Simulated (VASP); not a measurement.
```yaml
crystal:
  lattice:
    - [1.34977, -2.34836, 0.00000]
    - [1.34977, 2.34836, 0.00000]
    - [0.00000, 0.00000, 4.44950]
  atoms:
    - { symbol: Re, position: [0.33333, 0.66667, 0.25000] }
    - { symbol: Re, position: [0.68292, 0.34958, 0.75000] }
```

The base run (VASP): PBE GGA, plane waves, VASP's PBE PAW potentials (set 64). Numerical set-up: 400 eV cut-off, 14×14×8 Γ-centred mesh, first-order Methfessel-Paxton smearing of 0.10 eV, potentials Re.

The base run took about 70 core-seconds. Times come from single runs on busy shared machines, so they are rough: good to a factor of about 2.

Pressures at a finite cut-off hold a Pulay part. The rows with the same potential at 400, 520 and 800 eV show how far the pressure moves with the cut-off.

```
setting                                 cost over the base run  electronic steps  bands  pressure (GPa)
--------------------------------------  ----------------------  ----------------  -----  --------------
base run                                             reference                11     11           24.37
ENCUT = 520                               within a factor of 2                11     11           24.39
ENCUT = 520, POTCAR Re_pv (PBE.64 set)    within a factor of 2                13     17           27.35
ENCUT = 800                                      about 3 times                11     11           24.57
```

Left out are runs that failed, have no time on record or changed the cell.

The compound is Re in the hcp structure. The cell was not relaxed at this level, it is distorted from the ideal structure.
